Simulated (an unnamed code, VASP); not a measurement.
# C ((6,0) C nanotube) in two plane-wave programs, part 2 of 2

Wanted: the spread between two codes on one cell, functional and k mesh. Of the first pair: The structure shown is the start of the unnamed-code relaxation below; VASP solves that cell, so the two are compared at the walk's first step.

VASP 6.6.1 and the unnamed code.

So far: The starting structure; the unnamed code: relaxation, PBE.

## 3. VASP: single point, PBE, start cell, pair 1

Level of this step: PBE; plane waves and PAW (C) (VASP).

The same cell, functional, mesh and smearing now go to VASP, with its own data sets.

Lines of VASP's logs that name or quote its potential files are left out.

INCAR

```
SYSTEM = C
PREC = Accurate
ENCUT = 520
EDIFF = 1E-06
NELM = 120
ISMEAR = -1
SIGMA = 0.05
LREAL = .FALSE.
ALGO = Normal
GGA = PE
NBANDS = 72
LORBIT = 11
LWAVE = .FALSE.
LCHARG = .FALSE.
ISIF = 2
LASPH = .TRUE.
GGA_COMPAT = .FALSE.
KPAR = 4
```

POSCAR

```
C
1.0
   11.4970000000      0.0000000000      0.0000000000
    0.0000000000     11.4970000000      0.0000000000
    0.0000000000      0.0000000000      4.2600000000
C
24
Direct
    0.2957293207      0.5000140037      0.0000000000
    0.3978717057      0.6769297208      0.0000000000
    0.3978717057      0.3230982865      0.0000000000
    0.6021563886      0.6769297208      0.0000000000
    0.6021563886      0.3230982865      0.0000000000
    0.7042986866      0.5000140037      0.0000000000
    0.2957293207      0.5000140037      0.3333333333
    0.3978717057      0.6769297208      0.3333333333
    0.3978717057      0.3230982865      0.3333333333
    0.6021563886      0.6769297208      0.3333333333
    0.6021563886      0.3230982865      0.3333333333
    0.7042986866      0.5000140037      0.3333333333
    0.3230982865      0.6021563886      0.5000000000
    0.3230982865      0.3978717057      0.5000000000
    0.5000140037      0.7042986866      0.5000000000
    0.5000140037      0.2957293207      0.5000000000
    0.6769297208      0.6021563886      0.5000000000
    0.6769297208      0.3978717057      0.5000000000
    0.3230982865      0.6021563886      0.8333333333
    0.3230982865      0.3978717057      0.8333333333
    0.5000140037      0.7042986866      0.8333333333
    0.5000140037      0.2957293207      0.8333333333
    0.6769297208      0.6021563886      0.8333333333
    0.6769297208      0.3978717057      0.8333333333
```

KPOINTS

```
Automatic mesh
0
Gamma
1 1 19
0 0 0
```

The projector-augmented-wave data sets are C (PBE family, release 64).

On the command line:

```bash
$ mpirun -np 4 vasp_std
```

Numbers of over 12 decimals in the logs are rounded to 6 here.

The log of the run:

```text
[banner, memory and clock lines left out]
running    4 mpi-ranks, on    1 nodes
 distrk:  each k-point on    1 cores,    4 groups
 distr:  one band on    1 cores,    1 groups

 POSCAR found type information on POSCAR C
 POSCAR found :  1 types and      24 ions
|                                                                             |
|               ----> ADVICE to this user running VASP <----                  |
|                                                                             |
|     You have a (more or less) 'large supercell' and for larger cells it     |
|     might be more efficient to use real-space projection operators.         |
|     Therefore, try LREAL= Auto in the INCAR file.                           |
|     Mind: For very accurate calculation, you might also keep the            |
|     reciprocal projection scheme (i.e. LREAL=.FALSE.).                      |
|                                                                             |

 LDA part: xc-table for (Slater+PW92), standard interpolation
 POSCAR, INCAR and KPOINTS ok, starting setup
 FFT: planning ... GRIDC
 FFT: planning ... GRID_SOFT
 FFT: planning ... GRID
 WAVECAR not read
 entering main loop
       N       E                     dE             d eps       ncg     rms          rms(c)
DAV:   1     0.735469424846E+03    0.73547E+03   -0.40707E+04  1448   0.110E+03
DAV:   2    -0.123319017145E+03   -0.85879E+03   -0.80918E+03  2072   0.269E+02
DAV:   3    -0.225624667087E+03   -0.10231E+03   -0.10114E+03  1808   0.949E+01
DAV:   4    -0.228399963375E+03   -0.27753E+01   -0.27616E+01  1888   0.187E+01
DAV:   5    -0.228481681721E+03   -0.81718E-01   -0.81610E-01  1976   0.285E+00    0.225E+01
DAV:   6    -0.216509183330E+03    0.11972E+02   -0.10634E+01  1624   0.100E+01    0.130E+01
DAV:   7    -0.212313575885E+03    0.41956E+01   -0.13732E+01  1744   0.113E+01    0.366E+00
DAV:   8    -0.212290560230E+03    0.23016E-01   -0.71275E-01  1664   0.288E+00    0.542E-01
DAV:   9    -0.212267416101E+03    0.23144E-01   -0.72100E-02  1696   0.881E-01    0.260E-01
DAV:  10    -0.212261803760E+03    0.56123E-02   -0.13807E-02  1736   0.358E-01    0.170E-01
DAV:  11    -0.212260870930E+03    0.93283E-03   -0.21553E-02  1600   0.351E-01    0.993E-02
DAV:  12    -0.212262683467E+03   -0.18125E-02   -0.24768E-03  1560   0.154E-01    0.493E-02
DAV:  13    -0.212265446059E+03   -0.27626E-02   -0.63382E-04  1560   0.760E-02    0.409E-02
DAV:  14    -0.212269520535E+03   -0.40745E-02   -0.59436E-04  1640   0.556E-02    0.453E-02
DAV:  15    -0.212270894279E+03   -0.13737E-02   -0.27254E-04  1680   0.271E-02    0.837E-03
DAV:  16    -0.212271072926E+03   -0.17865E-03   -0.35409E-05  1560   0.118E-02    0.394E-03
DAV:  17    -0.212271081839E+03   -0.89135E-05   -0.20807E-06  1328   0.397E-03    0.125E-03
DAV:  18    -0.212271084007E+03   -0.21674E-05   -0.53006E-07  1240   0.198E-03    0.492E-04
DAV:  19    -0.212271086716E+03   -0.27089E-05   -0.29678E-07  1160   0.121E-03    0.189E-04
DAV:  20    -0.212271086974E+03   -0.25824E-06   -0.29963E-08  1144   0.492E-04
   1 F= -.21227109E+03 E0= -.21226011E+03  d E =-.219565E-01
```

Hardware: 4 MPI ranks of Intel Xeon Platinum 8259CL at 2.50GHz (Skylake/Cascade Lake), shared host.

From OUTCAR (step 3):

```text
ion  position               nearest neighbor table
   1  0.296  0.500  0.000-  20 1.41  19 1.41   7 1.42
   2  0.398  0.677  0.000-  21 1.41  19 1.41   8 1.42
   3  0.398  0.323  0.000-  22 1.41  20 1.41   9 1.42
   4  0.602  0.677  0.000-  23 1.41  21 1.41  10 1.42
   5  0.602  0.323  0.000-  24 1.41  22 1.41  11 1.42
   6  0.704  0.500  0.000-  24 1.41  23 1.41  12 1.42
   7  0.296  0.500  0.333-  14 1.41  13 1.41   1 1.42
   8  0.398  0.677  0.333-  15 1.41  13 1.41   2 1.42
   9  0.398  0.323  0.333-  16 1.41  14 1.41   3 1.42
  10  0.602  0.677  0.333-  17 1.41  15 1.41   4 1.42
  11  0.602  0.323  0.333-  18 1.41  16 1.41   5 1.42
  12  0.704  0.500  0.333-  18 1.41  17 1.41   6 1.42
  13  0.323  0.602  0.500-   8 1.41   7 1.41  19 1.42
  14  0.323  0.398  0.500-   7 1.41   9 1.41  20 1.42
  15  0.500  0.704  0.500-   8 1.41  10 1.41  21 1.42
  16  0.500  0.296  0.500-   9 1.41  11 1.41  22 1.42
  17  0.677  0.602  0.500-  10 1.41  12 1.41  23 1.42
  18  0.677  0.398  0.500-  12 1.41  11 1.41  24 1.42
  19  0.323  0.602  0.833-   2 1.41   1 1.41  13 1.42
  20  0.323  0.398  0.833-   1 1.41   3 1.41  14 1.42
  21  0.500  0.704  0.833-   2 1.41   4 1.41  15 1.42
  22  0.500  0.296  0.833-   3 1.41   5 1.41  16 1.42
  23  0.677  0.602  0.833-   4 1.41   6 1.41  17 1.42
  24  0.677  0.398  0.833-   6 1.41   5 1.41  18 1.42

  LATTYP: Found a simple tetragonal cell.
 ALAT       =    11.4970000000
 C/A-ratio  =     0.3705314430

 Subroutine GETGRP returns: Found 16 space group operations
 (whereof  1 operations were pure point group operations)

The static configuration has the point symmetry C_1 .
 The point group associated with its full space group is D_4h.

 Found     10 irreducible k-points:

   k-points           NKPTS =     10   k-points in BZ     NKDIM =     10   number of bands    NBANDS=     72

   dimension x,y,z NGX =    90 NGY =   90 NGZ =   32
   dimension x,y,z NGXF=   180 NGYF=  180 NGZF=   64

   ENCUT  =  520.0 eV  38.22 Ry    6.18 a.u.  21.38 21.38  7.92*2*pi/ulx,y,z

   NELECT =      96.0000    total number of electrons

 k-points in reciprocal lattice and weights: Automatic mesh
   0.00000000  0.00000000  0.00000000       0.053
   0.00000000  0.00000000  0.05263158       0.105
   0.00000000  0.00000000  0.10526316       0.105
   0.00000000  0.00000000  0.15789474       0.105
   0.00000000  0.00000000  0.21052632       0.105
   0.00000000  0.00000000  0.26315789       0.105
   0.00000000  0.00000000  0.31578947       0.105
   0.00000000  0.00000000  0.36842105       0.105
   0.00000000  0.00000000  0.42105263       0.105
   0.00000000  0.00000000  0.47368421       0.105

 average (electrostatic) potential at core
       1 -56.5131       2 -56.5136       3 -56.5136       4 -56.5136       5 -56.5136
       6 -56.5130       7 -56.5131       8 -56.5136       9 -56.5136      10 -56.5136
      11 -56.5136      12 -56.5130      13 -56.5136      14 -56.5136      15 -56.5131
      16 -56.5130      17 -56.5136      18 -56.5136      19 -56.5136      20 -56.5136
      21 -56.5131      22 -56.5130      23 -56.5136      24 -56.5136

 E-fermi :  -1.0758

 k-point     1 :       0.0000    0.0000    0.0000
  band No.  band energies     occupation
    ...
     43      -2.9529      2.00000
     44      -2.9529      2.00000
     45      -2.8952      2.00000
     46      -2.8952      2.00000
     47      -1.5169      1.99971
     48      -0.7493      0.00292
     49      -0.7485      0.00287
     50      -0.5996      0.00015
     51      -0.5892      0.00012
     52      -0.5465      0.00005
    ...

 k-point     2 :       0.0000    0.0000    0.0526
  band No.  band energies     occupation
    ...
     45      -2.9436      2.00000
     46      -2.9436      2.00000
     47      -1.3844      1.99583
     48      -1.0870      1.11138
     49      -1.0837      1.07882
     50      -0.4200      0.00000
     51      -0.4200      0.00000
     52      -0.2709      0.00000
     53      -0.2624      0.00000
     54       2.2714      0.00000
    ...

 k-point     3 :       0.0000    0.0000    0.1053
  band No.  band energies     occupation
    ...
     45      -2.9164      2.00000
     46      -2.9164      2.00000
     47      -1.4948      1.99954
     48      -1.4920      1.99952
     49      -1.0567      0.81166
     50      -0.1008      0.00000
     51      -0.1008      0.00000
     52       0.1117      0.00000
     53       0.1224      0.00000
     54       2.2000      0.00000
    ...

  Total       20.9563990     20.9563990      8.2735423      0.0000000      0.0000000      0.0000000
  in kB       59.6277715     59.6277715     23.5409188      0.0000000      0.0000000      0.0000000
  external PRESSURE =      47.5988206 kB  Pullay stress =       0.0000000 kB

  energy-cutoff  :      520.00
  volume of cell :      563.09
      direct lattice vectors                 reciprocal lattice vectors
    11.497000000  0.000000000  0.000000000     0.086979212  0.000000000  0.000000000
     0.000000000 11.497000000  0.000000000     0.000000000  0.086979212  0.000000000
     0.000000000  0.000000000  4.260000000     0.000000000  0.000000000  0.234741784

 POSITION                                       TOTAL-FORCE (eV/Angst)
 -----------------------------------------------------------------------------------
      3.40000      5.74866      0.00000        -0.747651     -0.000000      0.884669
      4.57433      7.78266      0.00000        -0.374353      0.649387      0.883552
      4.57433      3.71466      0.00000        -0.374353     -0.649387      0.883552
      6.92299      7.78266      0.00000         0.374353      0.649387      0.883552
      6.92299      3.71466      0.00000         0.374353     -0.649387      0.883552
      8.09732      5.74866      0.00000         0.747651     -0.000000      0.884669
      3.40000      5.74866      1.42000        -0.747651     -0.000000     -0.884669
      4.57433      7.78266      1.42000        -0.374353      0.649387     -0.883552
      4.57433      3.71466      1.42000        -0.374353     -0.649387     -0.883552
      6.92299      7.78266      1.42000         0.374353      0.649387     -0.883552
      6.92299      3.71466      1.42000         0.374353     -0.649387     -0.883552
      8.09732      5.74866      1.42000         0.747651     -0.000000     -0.884669
      3.71466      6.92299      2.13000        -0.649387      0.374353      0.883552
      3.71466      4.57433      2.13000        -0.649387     -0.374353      0.883552
      5.74866      8.09732      2.13000         0.000000      0.747651      0.884669
      5.74866      3.40000      2.13000         0.000000     -0.747651      0.884669
      7.78266      6.92299      2.13000         0.649387      0.374353      0.883552
      7.78266      4.57433      2.13000         0.649387     -0.374353      0.883552
      3.71466      6.92299      3.55000        -0.649387      0.374353     -0.883552
      3.71466      4.57433      3.55000        -0.649387     -0.374353     -0.883552
      5.74866      8.09732      3.55000         0.000000      0.747651     -0.884669
      5.74866      3.40000      3.55000         0.000000     -0.747651     -0.884669
      7.78266      6.92299      3.55000         0.649387      0.374353     -0.883552
      7.78266      4.57433      3.55000         0.649387     -0.374353     -0.883552
 -----------------------------------------------------------------------------------
    total drift:                                0.004175     -0.001659      0.000098

  FREE ENERGIE OF THE ION-ELECTRON SYSTEM (eV)
  ---------------------------------------------------
  free  energy   TOTEN  =      -212.2710869738 eV

  energy  without entropy=     -212.2491304768  energy(sigma->0) =     -212.26010873

 total charge
# of ion       s       p       d       tot
------------------------------------------
    1        0.870   1.806   0.000   2.676
    2        0.870   1.806   0.000   2.676
    3        0.870   1.806   0.000   2.676
    4        0.870   1.806   0.000   2.676
    5        0.870   1.806   0.000   2.676
    6        0.870   1.806   0.000   2.676
    7        0.870   1.806   0.000   2.676
    8        0.870   1.806   0.000   2.676
    9        0.870   1.806   0.000   2.676
   10        0.870   1.806   0.000   2.676
   11        0.870   1.806   0.000   2.676
   12        0.870   1.806   0.000   2.676
   13        0.870   1.806   0.000   2.676
   14        0.870   1.806   0.000   2.676
   15        0.870   1.806   0.000   2.676
   16        0.870   1.806   0.000   2.676
   17        0.870   1.806   0.000   2.676
   18        0.870   1.806   0.000   2.676
   19        0.870   1.806   0.000   2.676
   20        0.870   1.806   0.000   2.676
   21        0.870   1.806   0.000   2.676
   22        0.870   1.806   0.000   2.676
   23        0.870   1.806   0.000   2.676
   24        0.870   1.806   0.000   2.676
--------------------------------------------------
tot         20.888  43.334   0.000  64.222

[... 3 further parts left out ...]
```

## 4. Differences

Known differences besides the potentials themselves: the cutoff is 420 eV in the unnamed code and 520 eV in VASP. Total energies have different zeros and are not compared.

Forces on 10 of the 24 atoms, those with the largest forces and the largest differences (eV/Å; atoms numbered as in POSCAR):

```
atom        unnamed x, y, z           VASP x, y, z
  C1   -0.724, 0.000, 0.875   -0.748, 0.000, 0.885
  C2   -0.363, 0.629, 0.874   -0.374, 0.649, 0.884
  C3  -0.363, -0.629, 0.874  -0.374, -0.649, 0.884
  C4    0.363, 0.629, 0.874    0.374, 0.649, 0.884
  C5   0.363, -0.629, 0.874   0.374, -0.649, 0.884
  C6    0.724, 0.000, 0.875    0.748, 0.000, 0.885
  C7  -0.724, 0.000, -0.875  -0.748, 0.000, -0.885
  C8  -0.363, 0.629, -0.874  -0.374, 0.649, -0.884
 C10   0.363, 0.629, -0.874   0.374, 0.649, -0.884
 C11  0.363, -0.629, -0.874  0.374, -0.649, -0.884
```

The forces differ by 14 meV/Å r.m.s., which is 2.2 % of the r.m.s. force of 0.669 eV/Å (both taken over all components).

## 5. The unnamed code: relaxation, PBE

This run makes the geometry at which the two programs are then compared.

The structure compared here is the end of the unnamed-code relaxation.

This is the run of step 2 again, met here at its other cell.

## 6. VASP: single point, PBE, cell relaxed in part, pair 2

The same cell, functional, mesh and smearing now go to VASP, with its own data sets.

INCAR, as its differences from that of step 3:

```diff
@@ -2,3 +2,3 @@
 PREC = Accurate
-ENCUT = 520
+ENCUT = 600
 EDIFF = 1E-06
```

POSCAR

```
C
1.0
   11.4970000000      0.0000000000      0.0000000000
    0.0000000000     11.4970000000      0.0000000000
    0.0000000000      0.0000000000      4.2623689150
C
24
Direct
    0.2896863345      0.5000140118      0.0013361237
    0.3948485130      0.6821651656      0.0013266487
    0.3948485130      0.3178628581      0.0013266487
    0.6051795107      0.6821651656      0.0013266487
    0.6051795107      0.3178628581      0.0013266487
    0.7103416892      0.5000140118      0.0013361237
    0.2896863345      0.5000140118      0.3319972096
    0.3948485130      0.6821651656      0.3320066847
    0.3948485130      0.3178628581      0.3320066847
    0.6051795107      0.6821651656      0.3320066847
    0.6051795107      0.3178628581      0.3320066847
    0.7103416892      0.5000140118      0.3319972096
    0.3178628581      0.6051795107      0.5013266487
    0.3178628581      0.3948485130      0.5013266487
    0.5000140118      0.7103416892      0.5013361237
    0.5000140118      0.2896863345      0.5013361237
    0.6821651656      0.6051795107      0.5013266487
    0.6821651656      0.3948485130      0.5013266487
    0.3178628581      0.6051795107      0.8320066847
    0.3178628581      0.3948485130      0.8320066847
    0.5000140118      0.7103416892      0.8319972096
    0.5000140118      0.2896863345      0.8319972096
    0.6821651656      0.6051795107      0.8320066847
    0.6821651656      0.3948485130      0.8320066847
```

KPOINTS is that of step 3.

On the command line:

```bash
$ mpirun -np 4 vasp_std
```

The log of the run:

```text
[banner, memory and clock lines left out]
running    4 mpi-ranks, on    1 nodes
[...]
[... a notice as in an earlier step ...]

 LDA part: xc-table for (Slater+PW92), standard interpolation
 POSCAR, INCAR and KPOINTS ok, starting setup
[...]
entering main loop
       N       E                     dE             d eps       ncg     rms          rms(c)
DAV:   1     0.744721464060E+03    0.74472E+03   -0.43114E+04  1440   0.122E+03
DAV:   2    -0.118227610479E+03   -0.86295E+03   -0.81277E+03  2104   0.273E+02
DAV:   3    -0.224190293657E+03   -0.10596E+03   -0.10464E+03  1776   0.966E+01
DAV:   4    -0.227232829528E+03   -0.30425E+01   -0.30281E+01  1912   0.196E+01
[...]
DAV:  18    -0.213006972162E+03   -0.12908E-05   -0.44413E-07  1136   0.206E-03    0.555E-04
DAV:  19    -0.213006974276E+03   -0.21143E-05   -0.21374E-07  1128   0.117E-03    0.246E-04
DAV:  20    -0.213006974701E+03   -0.42466E-06   -0.42263E-08  1128   0.522E-04
   1 F= -.21300697E+03 E0= -.21299648E+03  d E =-.209898E-01
```

OUTCAR, selected parts (step 6):

```text
  Total       -0.0364457     -0.0364457      0.4205666      0.0000000      0.0000000      0.0000000
  in kB       -0.1036422     -0.1036422      1.1959837      0.0000000      0.0000000      0.0000000
  external PRESSURE =       0.3295664 kB  Pullay stress =       0.0000000 kB

 POSITION                                       TOTAL-FORCE (eV/Angst)
 -----------------------------------------------------------------------------------
      3.33052      5.74866      0.00570        -0.020112      0.000000     -0.013375
      4.53957      7.84285      0.00565        -0.009856      0.016705     -0.014090
      4.53957      3.65447      0.00565        -0.009856     -0.016705     -0.014090
      6.95775      7.84285      0.00565         0.009856      0.016705     -0.014090
      6.95775      3.65447      0.00565         0.009856     -0.016705     -0.014090
      8.16680      5.74866      0.00570         0.020112      0.000000     -0.013375
      3.33052      5.74866      1.41509        -0.020112      0.000000      0.013375
      4.53957      7.84285      1.41513        -0.009856      0.016705      0.014090
      4.53957      3.65447      1.41513        -0.009856     -0.016705      0.014090
      6.95775      7.84285      1.41513         0.009856      0.016705      0.014090
      6.95775      3.65447      1.41513         0.009856     -0.016705      0.014090
      8.16680      5.74866      1.41509         0.020112      0.000000      0.013375
      3.65447      6.95775      2.13684        -0.016705      0.009856     -0.014090
      3.65447      4.53957      2.13684        -0.016705     -0.009856     -0.014090
[...]
-----------------------------------------------------------------------------------
    total drift:                                0.000000      0.000000      0.000000

  FREE ENERGIE OF THE ION-ELECTRON SYSTEM (eV)
  ---------------------------------------------------
  free  energy   TOTEN  =      -213.0069747006 eV

  energy  without entropy=     -212.9859849357  energy(sigma->0) =     -212.99647982

[... 1 part as in an earlier step ...]

[... 2 further parts left out ...]
[key lines of the parts left out:]
E-fermi :  -1.2053
```

## 7. Differences

What differs besides the data sets and the points named for the pairs above, as far as they apply: the cutoff is 420 eV in the unnamed code and 600 eV in VASP; the unnamed code's pressure holds a Pulay correction, VASP's none. Total energies have different zeros and are not compared.

The two programs side by side:

```
      quantity  unnamed  VASP  difference
pressure (GPa)    0.01  0.03       -0.02
```

The largest component of a force difference here is 19 meV/Å.

## 8. Outcome

```json
{
  "r.m.s. force difference (single point, PBE, start cell, pair 1)": "2.2 % of the r.m.s. force",
  "difference in pressure (single point, PBE, cell relaxed in part, pair 2)": "-0.018 GPa",
  "r.m.s. force difference (single point, PBE, cell relaxed in part, pair 2)": "11 meV/Å"
}
```

**Reading.** The r.m.s. force difference is 11 meV/Å (single point, PBE, cell relaxed in part, pair 2), within the 12 meV/Å picked in this series as the mark of a large difference. Such differences can come from data sets, numerical settings and the points named under the comparisons, not from the functional's error against experiment.

[Lines on the potential files, build, host, timing and source positions are cut from VASP's logs without a mark.]

[Logs are printed without paths, hosts, clocks, repeated set-up lines and the standing remarks that a program may print on its own settings, such as how far it seeks lower states.]

[Hosts, paths, dates, database ids (printed as entryN), source tags and the programs' standing remarks are cut or masked in the printed files.]

[VASP runs that did not converge can be left out without a line of their own.]
